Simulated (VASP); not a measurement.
Computed with PBEsol GGA, VASP's PBE PAW potentials (set 64) (plane waves; VASP).

The input files of a VASP run:

### KPOINTS
```
Automatic mesh
0
Gamma
5 5 5
0 0 0
```

POSCAR:
```
SiS2
1
   -2.7661302125     2.8092383085     4.7945847673
    2.7661302125    -2.8092383085     4.7945847673
    2.7661302125     2.8092383085    -4.7945847673
Si S
2 4
Direct
  1.0000000000   0.7500000000   0.7500000000
  1.0000000000   0.2500000000   0.2500000000
  0.6733331904   0.8818618125   0.7914713779
  0.0903904345   0.3818618125   0.7085286221
  0.9096095655   0.6181381875   0.2914713779
  0.3266668096   0.1181381875   0.2085286221
```

**INCAR**
```
# general
SYSTEM = SiS2
PREC   = Accurate
ENCUT  = 400   # plane-wave cut-off (eV)
LREAL  = F
LASPH  = T   # aspherical one-centre terms

# electronic loop
EDIFF  = 1E-6   # SCF stop (eV)
NELM   = 100
ALGO   = Normal   # blocked Davidson

# smearing
ISMEAR = 0   # Gaussian
SIGMA  = 0.05

# functional
GGA    = PS

# ions
IBRION = 2
NSW    = 60   # most ionic steps
ISIF   = 3
EDIFFG = -0.02

# output
LWAVE  = F
LCHARG = F
```

POTCAR, in this order: Si S (PBE.64 set). Program: vasp_std.

Output

File OUTCAR:
```
 ion  position               nearest neighbor table
   1  0.000  0.750  0.750-   4 2.14   3 2.14   6 2.14   5 2.14   2 2.77   2 2.77
   2  0.000  0.250  0.250-   5 2.14   3 2.14   6 2.14   4 2.14   1 2.77   1 2.77
   3  0.673  0.882  0.791-   1 2.14   2 2.14
   4  0.090  0.382  0.709-   1 2.14   2 2.14
   5  0.910  0.618  0.291-   2 2.14   1 2.14
   6  0.327  0.118  0.209-   1 2.14   2 2.14
  LATTYP: Found a body centered orthorhombic cell.
 ALAT       =     5.5322604250
 B/A-ratio  =     1.0155842613
 C/A-ratio  =     1.7333185349
 Subroutine PRICEL returns:
 Original cell was already a primitive cell.
 Subroutine GETGRP returns: Found  8 space group operations
The static configuration has the point symmetry C_2h.
 The point group associated with its full space group is D_2h.
The dynamic configuration has the point symmetry C_2h.
 Subroutine INISYM returns: Found  8 space group operations
 Subroutine IBZKPT returns following result:
 Found     27 irreducible k-points:

 Following reciprocal coordinates:
            Coordinates               Weight
  0.000000  0.000000  0.000000      1.000000
  0.200000 -0.000000  0.000000      4.000000
  0.400000  0.000000 -0.000000      4.000000
  0.000000  0.200000  0.000000      4.000000
  0.200000  0.200000  0.000000      8.000000
  0.400000  0.200000 -0.000000      8.000000
 -0.400000  0.200000  0.000000      8.000000
 -0.200000  0.200000 -0.000000      4.000000
  0.000000  0.400000 -0.000000      4.000000
  0.200000  0.400000 -0.000000      8.000000
  0.400000  0.400000 -0.000000      8.000000
 -0.400000  0.400000  0.000000      4.000000
 -0.200000  0.400000 -0.000000      8.000000
  0.200000  0.200000  0.200000      8.000000
 -0.200000  0.200000  0.200000      2.000000
 -0.400000  0.400000  0.200000      4.000000
 -0.200000  0.400000  0.200000      4.000000
...
```

OSZICAR:
```
...
DAV:   3    -0.337320987395E+02   -0.11814E+02   -0.11735E+02  1312   0.618E+01
DAV:   4    -0.340086999836E+02   -0.27660E+00   -0.27578E+00  1456   0.107E+01
DAV:   5    -0.340155667455E+02   -0.68668E-02   -0.68639E-02  1324   0.161E+00    0.179E+01
DAV:   6    -0.331574744215E+02    0.85809E+00   -0.13879E+00  1280   0.579E+00    0.101E+01
DAV:   7    -0.330178254151E+02    0.13965E+00   -0.10735E+00  1248   0.510E+00    0.269E+00
DAV:   8    -0.330123034043E+02    0.55220E-02   -0.11810E-01  1256   0.198E+00    0.859E-01
DAV:   9    -0.330122397739E+02    0.63630E-04   -0.38382E-03  1264   0.384E-01    0.449E-01
DAV:  10    -0.330122488853E+02   -0.91113E-05   -0.22250E-03  1356   0.261E-01    0.117E-01
DAV:  11    -0.330122247707E+02    0.24115E-04   -0.17763E-04  1280   0.891E-02    0.709E-02
DAV:  12    -0.330122275600E+02   -0.27893E-05   -0.16898E-05  1272   0.234E-02    0.230E-02
DAV:  13    -0.330122410259E+02   -0.13466E-04   -0.15709E-05  1260   0.242E-02    0.427E-02
DAV:  14    -0.330122397581E+02    0.12679E-05   -0.35428E-06  1252   0.113E-02    0.301E-03
DAV:  15    -0.330122398805E+02   -0.12240E-06   -0.70874E-07   728   0.499E-03
   1 F= -.33012240E+02 E0= -.33012240E+02  d E =-.330122E+02
       N       E                     dE             d eps       ncg     rms          rms(c)
DAV:   1    -0.330143678997E+02   -0.21281E-02   -0.48058E-02  1196   0.120E+00    0.298E-01
DAV:   2    -0.330128819321E+02    0.14860E-02   -0.29709E-03  1208   0.295E-01    0.129E-01
DAV:   3    -0.330125059523E+02    0.37598E-03   -0.12936E-03  1224   0.166E-01    0.431E-02
DAV:   4    -0.330124878590E+02    0.18093E-04   -0.38488E-05  1360   0.376E-02    0.263E-02
DAV:   5    -0.330124800467E+02    0.78122E-05   -0.86642E-06  1224   0.166E-02    0.143E-02
DAV:   6    -0.330124786261E+02    0.14206E-05   -0.82570E-07   696   0.587E-03    0.370E-03
DAV:   7    -0.330124782052E+02    0.42093E-06   -0.24501E-07   640   0.321E-03
   2 F= -.33012478E+02 E0= -.33012478E+02  d E =-.238325E-03
       N       E                     dE             d eps       ncg     rms          rms(c)
DAV:   1    -0.330127593396E+02   -0.28071E-03   -0.53010E-03  1200   0.399E-01    0.100E-01
DAV:   2    -0.330125931645E+02    0.16618E-03   -0.32858E-04  1192   0.980E-02    0.441E-02
DAV:   3    -0.330125527189E+02    0.40446E-04   -0.14366E-04  1208   0.554E-02    0.144E-02
DAV:   4    -0.330125528710E+02   -0.15206E-06   -0.41859E-06  1280   0.125E-02
   3 F= -.33012553E+02 E0= -.33012553E+02  d E =-.312991E-03
       N       E                     dE             d eps       ncg     rms          rms(c)
DAV:   1    -0.330135115595E+02   -0.95884E-03   -0.44572E-02  1080   0.105E+00    0.175E-01
DAV:   2    -0.330131924062E+02    0.31915E-03   -0.23811E-03  1148   0.310E-01    0.846E-02
DAV:   3    -0.330130658559E+02    0.12655E-03   -0.17215E-04  1220   0.736E-02    0.497E-02
DAV:   4    -0.330130287275E+02    0.37128E-04   -0.13969E-04  1240   0.590E-02    0.185E-02
DAV:   5    -0.330130271983E+02    0.15292E-05   -0.12940E-05  1228   0.237E-02    0.102E-02
DAV:   6    -0.330130264633E+02    0.73501E-06   -0.17941E-06   776   0.820E-03
   4 F= -.33013026E+02 E0= -.33013026E+02  d E =-.473592E-03
       N       E                     dE             d eps       ncg     rms          rms(c)
DAV:   1    -0.330185064101E+02   -0.54792E-02   -0.39747E-01  1080   0.314E+00    0.532E-01
DAV:   2    -0.330156081825E+02    0.28982E-02   -0.21240E-02  1152   0.927E-01    0.249E-01
DAV:   3    -0.330144683867E+02    0.11398E-02   -0.15208E-03  1224   0.219E-01    0.149E-01
DAV:   4    -0.330141348991E+02    0.33349E-03   -0.12920E-03  1228   0.179E-01    0.563E-02
DAV:   5    -0.330141352243E+02   -0.32526E-06   -0.11763E-04  1224   0.716E-02    0.311E-02
DAV:   6    -0.330141311261E+02    0.40982E-05   -0.18278E-05  1252   0.246E-02    0.192E-02
DAV:   7    -0.330141308949E+02    0.23120E-06   -0.50129E-06  1200   0.120E-02
   5 F= -.33014131E+02 E0= -.33014131E+02  d E =-.157802E-02
       N       E                     dE             d eps       ncg     rms          rms(c)
DAV:   1    -0.330322722225E+02   -0.18141E-01   -0.15853E+00  1080   0.626E+00    0.109E+00
DAV:   2    -0.330208752181E+02    0.11397E-01   -0.84336E-02  1140   0.185E+00    0.504E-01
DAV:   3    -0.330163857829E+02    0.44894E-02   -0.58315E-03  1216   0.429E-01    0.308E-01
DAV:   4    -0.330149949083E+02    0.13909E-02   -0.54246E-03  1228   0.365E-01    0.110E-01
DAV:   5    -0.330150116364E+02   -0.16728E-04   -0.46936E-04  1224   0.144E-01    0.621E-02
DAV:   6    -0.330149999241E+02    0.11712E-04   -0.71329E-05  1264   0.481E-02    0.407E-02
DAV:   7    -0.330149992537E+02    0.67039E-06   -0.14787E-05  1292   0.210E-02    0.130E-02
DAV:   8    -0.330149995268E+02   -0.27310E-06   -0.18731E-06   896   0.947E-03
   6 F= -.33015000E+02 E0= -.33015000E+02  d E =-.244666E-02
       N       E                     dE             d eps       ncg     rms          rms(c)
DAV:   1    -0.330159589579E+02   -0.95970E-03   -0.38469E-02  1084   0.986E-01    0.159E-01
DAV:   2    -0.330155038964E+02    0.45506E-03   -0.22939E-03  1240   0.282E-01    0.866E-02
DAV:   3    -0.330153661946E+02    0.13770E-03   -0.21944E-04  1156   0.771E-02    0.437E-02
DAV:   4    -0.330153378651E+02    0.28330E-04   -0.91708E-05  1216   0.476E-02    0.209E-02
DAV:   5    -0.330153354149E+02    0.24502E-05   -0.62383E-06  1248   0.171E-02    0.721E-03
DAV:   6    -0.330153346050E+02    0.80990E-06   -0.13363E-06   716   0.678E-03
   7 F= -.33015335E+02 E0= -.33015335E+02  d E =-.335078E-03
       N       E                     dE             d eps       ncg     rms          rms(c)
DAV:   1    -0.330214851680E+02   -0.61498E-02   -0.34516E-01  1084   0.295E+00    0.474E-01
DAV:   2    -0.330173914952E+02    0.40937E-02   -0.20528E-02  1248   0.846E-01    0.259E-01
DAV:   3    -0.330161650914E+02    0.12264E-02   -0.19275E-03  1156   0.229E-01    0.133E-01
DAV:   4    -0.330159166848E+02    0.24841E-03   -0.85139E-04  1208   0.144E-01    0.612E-02
DAV:   5    -0.330159108005E+02    0.58843E-05   -0.55799E-05  1244   0.513E-02    0.228E-02
DAV:   6    -0.330159068357E+02    0.39648E-05   -0.12064E-05  1244   0.193E-02    0.134E-02
DAV:   7    -0.330159061396E+02    0.69614E-06   -0.14658E-06   748   0.764E-03
   8 F= -.33015906E+02 E0= -.33015906E+02  d E =-.906613E-03
       N       E                     dE             d eps       ncg     rms          rms(c)
DAV:   1    -0.330171588076E+02   -0.12520E-02   -0.73975E-02  1084   0.137E+00    0.220E-01
DAV:   2    -0.330162820654E+02    0.87674E-03   -0.44176E-03  1248   0.391E-01    0.118E-01
DAV:   3    -0.330160182345E+02    0.26383E-03   -0.41947E-04  1156   0.107E-01    0.602E-02
DAV:   4    -0.330159644136E+02    0.53821E-04   -0.17826E-04  1208   0.662E-02    0.290E-02
DAV:   5    -0.330159612103E+02    0.32033E-05   -0.11908E-05  1248   0.237E-02    0.103E-02
DAV:   6    -0.330159599157E+02    0.12946E-05   -0.24932E-06   812   0.923E-03    0.489E-03
DAV:   7    -0.330159597336E+02    0.18214E-06   -0.80846E-07   604   0.527E-03
   9 F= -.33015960E+02 E0= -.33015960E+02  d E =-.960207E-03
       N       E                     dE             d eps       ncg     rms          rms(c)
DAV:   1    -0.330163221028E+02   -0.36219E-03   -0.87614E-02  1080   0.149E+00    0.253E-01
DAV:   2    -0.330163252636E+02   -0.31607E-05   -0.47208E-03  1292   0.425E-01    0.987E-02
DAV:   3    -0.330162314931E+02    0.93770E-04   -0.12367E-04  1284   0.741E-02    0.585E-02
DAV:   4    -0.330161885722E+02    0.42921E-04   -0.20632E-04  1180   0.730E-02    0.232E-02
DAV:   5    -0.330161882676E+02    0.30459E-06   -0.20484E-05  1260   0.297E-02    0.144E-02
DAV:   6    -0.330161872933E+02    0.97433E-06   -0.32287E-06  1012   0.102E-02
  10 F= -.33016187E+02 E0= -.33016187E+02  d E =-.227560E-03
```

File OUTCAR:
```
------------------------ aborting loop because EDIFF is reached ----------------------------------------
  FORCE on cell =-STRESS in cart. coord.  units (eV):
  Direction    XX          YY          ZZ          XY          YZ          ZX
  --------------------------------------------------------------------------------------
  Total       -0.0155720      0.0388655     -0.0337185      0.0000000      0.0000000      0.0000000
  in kB       -0.1609471      0.4017011     -0.3485027      0.0000000      0.0000000      0.0000000
  external PRESSURE =      -0.0359162 kB  Pullay stress =       0.0000000 kB
  volume of cell :      155.01
      direct lattice vectors                 reciprocal lattice vectors
    -2.768578996  2.868918559  4.879069605     0.000000000  0.174281699  0.102478554
     2.768578996 -2.868918559  4.879069605     0.180598062  0.000000000  0.102478554
     2.768578996  2.868918559 -4.879069605     0.180598062  0.174281699  0.000000000
 POSITION                                       TOTAL-FORCE (eV/Angst)
 -----------------------------------------------------------------------------------
      4.15287      0.00000      0.00000        -0.000000      0.000000      0.000000
      1.38429      0.00000      0.00000        -0.000000      0.000000      0.000000
      2.76858      1.70604      3.73715         0.000000     -0.001599     -0.000146
      2.76858      1.16287     -1.14192        -0.000000      0.001599     -0.000146
     -0.00000      1.70604      6.02099         0.000000     -0.001599      0.000146
     -0.00000      1.16287      1.14192        -0.000000      0.001599      0.000146
 -----------------------------------------------------------------------------------
    total drift:                               -0.000000     -0.000000      0.000000
  FREE ENERGIE OF THE ION-ELECTRON SYSTEM (eV)
  ---------------------------------------------------
  free  energy   TOTEN  =       -33.0161872933 eV

  energy  without entropy=      -33.0161872933  energy(sigma->0) =      -33.01618729

 reached required accuracy - stopping structural energy minimisation
```
(Selected blocks of OUTCAR.)

### CONTCAR
```
SiS2
   1.00000000000000
    -2.7685789956495537    2.8689185593650848    4.8790696053309661
     2.7685789956495537   -2.8689185593650848    4.8790696053309661
     2.7685789956495537    2.8689185593650848   -4.8790696053309661
  Si              S
     2     4
Direct
     0.0000000000000000    0.7500000000000000    0.7500000000000000
     0.0000000000000000    0.2500000000000000    0.2500000000000000
     0.6803101688067111    0.8829777551272525    0.7973324136794583
     0.0856453413477998    0.3829777551272530    0.7026675863205417
     0.9143546586522001    0.6170222448727475    0.2973324136794583
     0.3196898311932889    0.1170222448727472    0.2026675863205417
```

Energy and stress use the plane-wave basis of the starting cell. Without a dispersion term in the relaxation, distances and binding between the weakly bound layers, chains or molecules are unreliable, and so is what depends on them.

The compound is SiS2 in the sg72 structure. This run relaxes it. Symmetry was kept, so distortions that lower it aren't found. The start is the result of an earlier pass.
